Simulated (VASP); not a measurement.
# RbBi (P4/mmm) in VASP: further runs

RbBi is run at these levels: PBE; tasks: relaxation of cell and atoms, single point.

Everything below comes from runs of VASP 6.6.1. Logs are shortened: lines on timing, memory, paths and dates and some standing lists are left out, and cuts for length are marked.

### 1 The cell of the first run

It takes space group P4/mmm (No. 123, tetragonal). The conventional cell has a = 3.970 Å, b = 3.970 Å, c = 5.359 Å, α = 90.00°, β = 90.00°, γ = 90.00°. Rb (site symmetry 4/mmm) has 8 Bi at 3.88 Å and 4 Rb at 3.97 Å within 5.1 Å. Bi (site symmetry 4/mmm) has 8 Rb at 3.88 Å and 4 Bi at 3.97 Å within 5.1 Å.

### 2 Relaxation of cell and atoms, PBE, target pressure 30 GPa, at which the enthalpy is minimised

The input, INCAR:

```
PREC = Accurate ; ENCUT = 500
EDIFF = 1E-7 ; ISMEAR = -1
SIGMA = 0.1 ; LREAL = False
LASPH = True ; NELM = 120
ALGO = Normal ; ISIF = 3
LWAVE = False ; LCHARG = False
GGA = PE ; IBRION = 2
NSW = 80 ; EDIFFG = -0.01
PSTRESS = 300.0 ; GGA_COMPAT = False
NELMIN = 4
```

The input, KPOINTS:

```
regular mesh
0
Gamma
  5 5 4
```

The input, POSCAR:

```
RbBi
1.0
    3.9700000000      0.0000000000      0.0000000000
    0.0000000000      3.9700000000      0.0000000000
    0.0000000000      0.0000000000      5.3595000000
Rb Bi
1 1
Direct
    0.0000000000      0.0000000000      0.0000000000
    0.5000000000      0.5000000000      0.5000000000
```

Potentials or basis: VASP PAW PBE potentials, release 64 (Rb_sv, Bi_d).

Command:

```bash
$ cat potpaw_PBE.64/Rb_sv/POTCAR potpaw_PBE.64/Bi_d/POTCAR > POTCAR
$ mpirun -np 1 vasp_std > vasp.out
```

OUTCAR:

```text
PREC = Accurate
   ENCUT = 500
   EDIFF = 1E-7
   ISMEAR = -1
   LREAL = False
   LASPH = True
   NELM = 120
   ISIF = 3
   GGA = PE
   IBRION = 2
   NSW = 80
   EDIFFG = -0.01
   PSTRESS = 300.0
   NELMIN = 4

 ion  position               nearest neighbor table
   1  0.000  0.000  0.000-   2 3.88   2 3.88   2 3.88   2 3.88   2 3.88   2 3.88   2 3.88   2 3.88

   2  0.500  0.500  0.500-   1 3.88   1 3.88   1 3.88   1 3.88   1 3.88   1 3.88   1 3.88   1 3.88

  LATTYP: Found a simple tetragonal cell.
 ALAT       =     3.9700000000
 C/A-ratio  =     1.3500000000

  Lattice vectors:

 A1 = (   3.9700000000,   0.0000000000,   0.0000000000)
 A2 = (   0.0000000000,   3.9700000000,   0.0000000000)
 A3 = (   0.0000000000,   0.0000000000,   5.3595000000)

Analysis of symmetry for initial positions (statically):
=====================================================================
 Subroutine PRICEL returns:
 Original cell was already a primitive cell.

 Routine SETGRP: Setting up the symmetry group for a
 simple tetragonal supercell.

 Subroutine GETGRP returns: Found 16 space group operations
 (whereof 16 operations were pure point group operations)
 out of a pool of 16 trial point group operations.

The static configuration has the point symmetry D_4h.

Analysis of symmetry for dynamics (positions and initial velocities):
=====================================================================
 Subroutine PRICEL returns:
 Original cell was already a primitive cell.

 Routine SETGRP: Setting up the symmetry group for a
 simple tetragonal supercell.

 Subroutine GETGRP returns: Found 16 space group operations
 (whereof 16 operations were pure point group operations)
 out of a pool of 16 trial point group operations.

The dynamic configuration has the point symmetry D_4h.

 Subroutine INISYM returns: Found 16 space group operations
 (whereof 16 operations are pure point group operations),
 and found     1 'primitive' translations

----------------------------------------------------------------------------------------

                                     Primitive cell

  volume of cell :      84.4705

  direct lattice vectors                    reciprocal lattice vectors
     3.970000000  0.000000000  0.000000000     0.251889169  0.000000000  0.000000000
     0.000000000  3.970000000  0.000000000     0.000000000  0.251889169  0.000000000
     0.000000000  0.000000000  5.359500000     0.000000000  0.000000000  0.186584569

  length of vectors
     3.970000000  3.970000000  5.359500000     0.251889169  0.251889169  0.186584569

  position of ions in fractional coordinates (direct lattice)
     0.000000000  0.000000000  0.000000000
     0.500000000  0.500000000  0.500000000

  ion indices of the primitive-cell ions
   primitive index   ion index
                 1           1
                 2           2

----------------------------------------------------------------------------------------

 KPOINTS: regular mesh

Automatic generation of k-mesh.
 Grid dimensions read from file:
 generate k-points for:    5    5    4

 Generating k-lattice:

  Cartesian coordinates                     Fractional coordinates (reciprocal lattice)
     0.050377834  0.000000000  0.000000000     0.200000000  0.000000000  0.000000000
     0.000000000  0.050377834  0.000000000     0.000000000  0.200000000  0.000000000
     0.000000000  0.000000000  0.046646142     0.000000000  0.000000000  0.250000000

  Length of vectors
     0.050377834  0.050377834  0.046646142

  Shift w.r.t. Gamma in fractional coordinates (k-lattice)
     0.000000000  0.000000000  0.000000000

 Subroutine IBZKPT returns following result:
 ===========================================

 Found     18 irreducible k-points:

 Following reciprocal coordinates:
            Coordinates               Weight
  0.000000  0.000000  0.000000      1.000000
  0.200000  0.000000  0.000000      4.000000
  0.400000  0.000000  0.000000      4.000000
  0.200000  0.200000  0.000000      4.000000
  0.400000  0.200000  0.000000      8.000000
  0.400000  0.400000  0.000000      4.000000
[... 10 lines left out ...]
  0.400000  0.200000  0.500000      8.000000
  0.400000  0.400000  0.500000      4.000000
   k-points           NKPTS =     18   k-points in BZ     NKDIM =     18   number of bands    NBANDS=     16
   number of dos      NEDOS =    301   number of ions     NIONS =      2
   total plane-waves  NPLWV =  36000
   dimension x,y,z NGX =    30 NGY =   30 NGZ =   40
   dimension x,y,z NGXF=    60 NGYF=   60 NGZF=   80
   ions per type =               1   1
   NGX,Y,Z   is equivalent  to a cutoff of  12.56, 12.56, 12.41 a.u.
   NGXF,Y,Z  is equivalent  to a cutoff of  25.13, 25.13, 24.82 a.u.
 SYSTEM =  unknown system
   PREC   = accura    normal or accurate (medium, high low for compatibility)
   ISTART =      0    job   : 0-new  1-cont  2-samecut
   ICHARG =      2    charge: 1-file 2-atom 10-const
   ISPIN  =      1    spin polarized calculation?
   LNONCOLLINEAR =      F non collinear calculations
   LSORBIT =      F    spin-orbit coupling
   LASPH  =      T    aspherical Exc in radial PAW
   ENCUT  =  500.0 eV  36.75 Ry    6.06 a.u.   7.24  7.24  9.77*2*pi/ulx,y,z
   NELM   =    120;   NELMIN=  4; NELMDL= -5     # of ELM steps
   EDIFF  = 0.1E-06   stopping-criterion for ELM
   LREAL  =      F    real-space projection
   EDIFFG = -.1E-01   stopping-criterion for IOM
   NSW    =     80    number of steps for IOM
   IBRION =      2    ionic relax: 0-MD 1-quasi-New 2-CG
   NFREE  =      1    steps in history (QN), initial steepest desc. (CG)
   ISIF   =      3    stress and relaxation
   ISYM   =      2    0-nonsym 1-usesym 2-fastsym
   POTIM  = 0.5000    time-step for ionic-motion
   TEBEG  =    0.0;   TEEND  =   0.0 temperature during run
   PSTRESS=  300.0 pullay stress
   NELECT =      24.0000    total number of electrons
   NUPDOWN=      -1.0000    fix difference up-down
   EMIN   =  10.00;   EMAX   =-10.00  energy-range for DOS
   EFERMI =   0.00;   METHOD = LEGACY
   ISMEAR =    -1;   SIGMA  =   0.10  broadening in eV -4-tet -1-fermi 0-gaus
   EFERMI_NEDOS =   21; number of points for ismear=-14 and -15
   IALGO  =     38    algorithm
   IMIX   =      4    mixing-type and parameters
     AMIX     =   0.40;   BMIX     =  1.00
     AMIX_MAG =   1.60;   BMIX_MAG =  1.00
  volume/ion in A,a.u.               =      42.24       285.02
  Fermi-wavevector in a.u.,A,eV,Ry     =   1.076243  2.033803 15.759601  1.158298
  Thomas-Fermi vector in A             =   2.212121
   LORBIT       =      0    0 simple, 1 ext, 2 COOP (PROOUT), +10 PAW based schemes
   GGA     = PE    functional components
   LHFCALC =     F    Hartree Fock is set to
   AEXX    =    0.0000 exact exchange contribution
   IVDW    =     0    specifies the selected vdW correction
   LEPSILON=     F    determine dielectric tensor
   LRPA    =     F    only Hartree local field effects (RPA)
 conjugate gradient relaxation of ions
 non-spin polarized calculation
  energy-cutoff  :      500.00
  volume of cell :       84.47
 maximum number of plane-waves:      2168
 NGX is ok and might be reduce to    30
   NGX = 15   NGY = 15   NGZ = 19

--------------------------------------- Ionic step        1  -------------------------------------------

 number of electron      24.0000012 magnetization

 Free energy of the ion-electron system (eV)
  ---------------------------------------------------
  ext. energy  EPLUGINS =         0.00000000
  ---------------------------------------------------
  free energy    TOTEN  =        -5.03981940 eV

  energy without entropy =       -4.96710319  energy(sigma->0) =       -5.00346129

 E-fermi :   2.4792     XC(G=0):  -8.2025

 val. band max:        2.3964984908   @ k =   0.2000   0.2000   0.2500
 cond. band min:       2.4981233284   @ k =   0.2000   0.2000   0.5000
 fundamental gap:      0.1016248376
 Fermi energy:         2.4791504691

 k-point     1 :       0.0000    0.0000    0.0000
  band No.  band energies     occupation
      1     -24.5894      2.00000
      2     -19.7335      2.00000
      3     -19.7023      2.00000
      4     -19.5511      2.00000
      5     -19.5511      2.00000
      6     -19.5044      2.00000
[... 8 lines left out ...]
     15       6.2670      0.00000
     16       6.2762      0.00000
[... 350 lines left out ...]
  FREE ENERGIE OF THE ION-ELECTRON SYSTEM (eV)
  ---------------------------------------------------
  free  energy   TOTEN  =        -5.0398193975 eV

  energy  without entropy=       -4.9671031870  energy(sigma->0) =       -5.00346129

  enthalpy is  TOTEN    =        10.7768836543 eV   P V=       15.8167030518

--------------------------------------- Ionic step        2  -------------------------------------------

 number of electron      24.0000001 magnetization

 E-fermi :  23.5951     XC(G=0): -16.1543

 val. band max:       23.5789552506   @ k =   0.0000   0.0000   0.0000
 cond. band min:      23.6526960783   @ k =   0.4000   0.0000   0.2500
 fundamental gap:      0.0737408277
 Fermi energy:        23.5951457932

 k-point     1 :       0.0000    0.0000    0.0000
  band No.  band energies     occupation
      1     -12.3997      2.00000
      2      -6.2009      2.00000
      3      -5.1304      2.00000
      4      -2.6335      2.00000
      5      -2.6335      2.00000
      6      -1.8635      2.00000
[... 8 lines left out ...]
     15      32.0938      0.00000
     16      32.0938      0.00000
[... 381 lines left out ...]
 POSITION                                       TOTAL-FORCE (eV/Angst)
 -----------------------------------------------------------------------------------
      0.00000      0.00000      0.00000         0.000000     -0.000000      0.000000
      1.70480      1.70480      2.34310         0.000000      0.000000      0.000000
 -----------------------------------------------------------------------------------
    total drift:                                0.000000      0.000000     -0.000000

  FREE ENERGIE OF THE ION-ELECTRON SYSTEM (eV)
  ---------------------------------------------------
  free  energy   TOTEN  =        -4.1402881503 eV

  energy  without entropy=       -4.0996026737  energy(sigma->0) =       -4.11994541

  enthalpy is  TOTEN    =         6.0606419188 eV   P V=       10.2009300691

[... ionic steps 4 to 12 ...]

--------------------------------------- Ionic step       13  -------------------------------------------

 number of electron      23.9999998 magnetization

------------------------ aborting loop because EDIFF is reached ----------------------------------------

  FORCE on cell =-STRESS in cart. coord.  units (eV):
  Direction    XX          YY          ZZ          XY          YZ          ZX
  --------------------------------------------------------------------------------------
  -------------------------------------------------------------------------------------
  Total        8.8865663      8.8865663      8.7098058      0.0000000      0.0000000      0.0000000
  in kB      302.9108351    302.9108351    296.8857119      0.0000000      0.0000000      0.0000000
  external PRESSURE =       0.9024607 kB  Pullay stress =     300.0000000 kB

 VOLUME and BASIS-vectors are now :
 -----------------------------------------------------------------------------
  energy-cutoff  :      500.00
  volume of cell :       47.00
      direct lattice vectors                 reciprocal lattice vectors
     3.021497905  0.000000000  0.000000000     0.330961672  0.000000000 -0.000000000
     0.000000000  3.021497905  0.000000000    -0.000000000  0.330961672  0.000000000
     0.000000000 -0.000000000  5.148552715    -0.000000000 -0.000000000  0.194229341
[... 46 lines left out ...]
  FREE ENERGIE OF THE ION-ELECTRON SYSTEM (eV)
  ---------------------------------------------------
  free  energy   TOTEN  =        -3.4213722142 eV

  energy  without entropy=       -3.3951211778  energy(sigma->0) =       -3.40824670

  enthalpy is  TOTEN    =         5.3771589378 eV   P V=        8.7985311519

--------------------------------------- Ionic step       15  -------------------------------------------

 number of electron      23.9999999 magnetization

 Free energy of the ion-electron system (eV)
  ---------------------------------------------------
  ext. energy  EPLUGINS =         0.00000000
  ---------------------------------------------------
  free energy    TOTEN  =        -3.43054033 eV

  energy without entropy =       -3.40370944  energy(sigma->0) =       -3.41712489

 E-fermi :   8.1862     XC(G=0): -10.8661

 val. band max:        8.0376080397   @ k =   0.2000   0.2000   0.5000
 cond. band min:       8.3240835735   @ k =   0.2000   0.2000   0.0000
 fundamental gap:      0.2864755339
 Fermi energy:         8.1862029940

 k-point     1 :       0.0000    0.0000    0.0000
  band No.  band energies     occupation
      1     -20.4880      2.00000
      2     -15.2356      2.00000
      3     -14.7577      2.00000
      4     -14.6055      2.00000
      5     -14.5368      2.00000
      6     -14.5368      2.00000
[... 8 lines left out ...]
     15      12.7154      0.00000
     16      14.8933      0.00000
[... 343 lines left out ...]
 POSITION                                       TOTAL-FORCE (eV/Angst)
 -----------------------------------------------------------------------------------
      0.00000      3.02692      5.13378         0.000000     -0.000000      0.000000
      1.51346      1.51346      2.56689        -0.000000      0.000000      0.000000
 -----------------------------------------------------------------------------------
    total drift:                                0.000000      0.000000     -0.000000

  FREE ENERGIE OF THE ION-ELECTRON SYSTEM (eV)
  ---------------------------------------------------
  free  energy   TOTEN  =        -3.4305403304 eV

  energy  without entropy=       -3.4037094399  energy(sigma->0) =       -3.41712489

  enthalpy is  TOTEN    =         5.3768973831 eV   P V=        8.8074377135

 reached required accuracy - stopping structural energy minimisation
```

Run time: 4.7 min. Hardware: 1 thread of Intel Xeon 8481C, shared host; peak memory 0.21 GiB.

What came out:

```yaml
Free_energy: -3.4305 eV
Relaxed_volume: 23.52 Å³/atom
Relaxed_cell: a = 3.027 Å, b = 3.027 Å, c = 5.134 Å, α = 90.00°, β = 90.00°, γ = 90.00°
Space_group_after_relaxing_to_0.1_Å: P4/mmm (No. 123)
Energy_change_on_relaxing_the_run_minimises_the_enthalpy: +804.6 meV/atom
Ionic_steps: 15
Pressure_after_relaxing: 30.0 GPa
Band_gap_on_the_k_mesh: zero (bands 12 and 13 overlap by 3.90 eV)
```

Step by step:
```
step  energy change (eV)  largest force (eV/Å)  pressure (GPa)  volume (Å³)
   1              0.0000                0.0000           -0.57        84.47
   2             33.0386                0.0000          652.02        19.25
   3              0.8995                0.0000           16.40        54.48
   4              1.2178                0.0000           21.02        51.69
   5              1.9213                0.0000           31.16        47.25
   6              1.8077                0.0000           29.51        47.86
   7              1.6925                0.0000           30.13        47.38
   8              1.8687                0.0000           33.67        45.84
   9              1.7130                0.0000           31.55        46.53
  10              1.7435                0.0000           32.03        46.34
  11              1.7518                0.0000           32.16        46.30
  12              1.3277                0.0000           25.66        48.68
  13              1.6158                0.0000           30.09        47.00
  14              1.6185                0.0000           30.12        46.99
  15              1.6093                0.0000           30.00        47.04
```

Final structure:
```
Rb Bi
1.0
     3.02692    0.00000    0.00000
     0.00000    3.02692    0.00000
     0.00000    0.00000    5.13378
Rb Bi
1 1
Direct
  0.00000 0.00000 0.00000
  0.50000 0.50000 0.50000
```

Caveat: the cell is relaxed towards a set pressure, so the run minimises the enthalpy, not the energy; the volume moved by over 15 % at a fixed basis, so the end points are rough; spin-orbit coupling is left out, which moves the levels of the heavy elements.

### 3 Single point, PBE

This run uses another cell than the first one, of 21.33 Å³/atom.

The input, INCAR:

```
PREC     = Accurate       # precision mode
ENCUT    = 500            # plane-wave cutoff, eV
EDIFF    = 1E-6           # SCF threshold, eV
ISMEAR   = -1             # smearing method
SIGMA    = 0.1            # smearing width, eV
LREAL    = F              # projectors in reciprocal space
LASPH    = T              # aspherical terms in the spheres
NELM     = 120            # most SCF steps
ALGO     = Normal         # electronic algorithm
ISIF     = 2              # what is computed and relaxed
LWAVE    = F              # write WAVECAR
LCHARG   = T              # write CHGCAR
GGA      = PE             # functional
LELF     = T              # ELF
LVHAR    = T            
NBANDS   = 19             # bands
GGA_COMPAT= F
```

The input, KPOINTS:

```
Automatic mesh
0
Gamma
  5 5 4
```

The input, POSCAR:

```
RbBi
1.0
    2.9284964567      0.0000000000      0.0000000000
    0.0000000000      2.9284964567      0.0000000000
    0.0000000000      0.0000000000      4.9745185139
Rb Bi
1 1
Direct
    0.0000000000      0.0000000000      0.0000000000
    0.5000000000      0.5000000000      0.5000000000
```

Potentials or basis: VASP PAW PBE potentials, release 64 (Rb_sv, Bi_d).

Command:

```bash
$ cat potpaw_PBE.64/Rb_sv/POTCAR potpaw_PBE.64/Bi_d/POTCAR > POTCAR
$ mpirun -np 1 vasp_std > vasp.out
```

Wall time 9.3 s (1 thread of Intel Xeon 8481C, shared host); peak memory 0.16 GiB.

Results (log left out):

```
Free energy            : -2.4103 eV
Pressure               : 45.5 GPa
Band gap on the k mesh : zero (bands 12 and 13 overlap by 4.06 eV)
```

Stress tensor (GPa, compression positive):
```
45.50  0.00  0.00
 0.00 45.50  0.00
 0.00  0.00 45.40
```

Levels at points of the mesh, in eV from the Fermi level:
```
           k point  band 10  band 11  band 12  band 13  band 14  band 15
(0.00, 0.00, 0.00)   -11.12    -1.59     0.85     2.42     4.93     4.93
(0.00, 0.00, 0.50)   -10.94    -4.62     1.97     2.39     3.85     3.85
```

Caveat: the k points lie up to 0.43 Å⁻¹ apart, too coarse for converged energies and pressures of a metal; spin-orbit coupling is left out, which moves the levels of the heavy elements.

### 4 Single point, PBE

This run uses another cell than the first one, of 38.77 Å³/atom.

The input, INCAR:

```
ALGO = Normal
EDIFF = 1E-6
ENCUT = 500
GGA = PE
GGA_COMPAT = False
ISIF = 2
ISMEAR = -1
LASPH = True
LCHARG = False
LREAL = False
LWAVE = False
NBANDS = 19
NELM = 120
PREC = Accurate
SIGMA = 0.1
```

The input, KPOINTS:

```
k-points
0
Gamma
  5 5 4
```

The input, POSCAR:

```
RbBi
1.0
    3.6330162847      0.0000000000      0.0000000000
    0.0000000000      3.6330162847      0.0000000000
    0.0000000000      0.0000000000      5.8743785146
Rb Bi
1 1
Direct
    0.0000000000      0.0000000000      0.0000000000
    0.5000000000      0.5000000000      0.5000000000
```

Command:

```bash
$ cat potpaw_PBE.64/Rb_sv/POTCAR potpaw_PBE.64/Bi_d/POTCAR > POTCAR
$ mpirun -np 1 vasp_std > vasp.out
```

Run time: 26 s. Hardware: 1 thread of Intel Xeon (Emerald Rapids), shared host; peak memory 0.19 GiB.

Results (log left out):

| Property | Result |
| --- | --- |
| Free energy | -5.1927 eV |
| Pressure | 0.0 GPa |
| Band gap on the k mesh | zero (bands 12 and 13 overlap by 2.97 eV) |

Levels at points of the mesh, in eV from the Fermi level:
| k point | band 10 | band 11 | band 12 | band 13 | band 14 | band 15 |
| --- | --- | --- | --- | --- | --- | --- |
| (0.00, 0.00, 0.00) | -11.02 | -1.33 | 0.64 | 2.57 | 2.57 | 3.54 |
| (0.00, 0.00, 0.50) | -10.49 | -2.76 | 2.35 | 2.35 | 2.94 | 3.66 |

Caveat: spin-orbit coupling is left out, which moves the levels of the heavy elements.

(Continued in part 2 of 2.)

The gap in the log of VASP goes by the Fermi energy; the results here count the filled bands.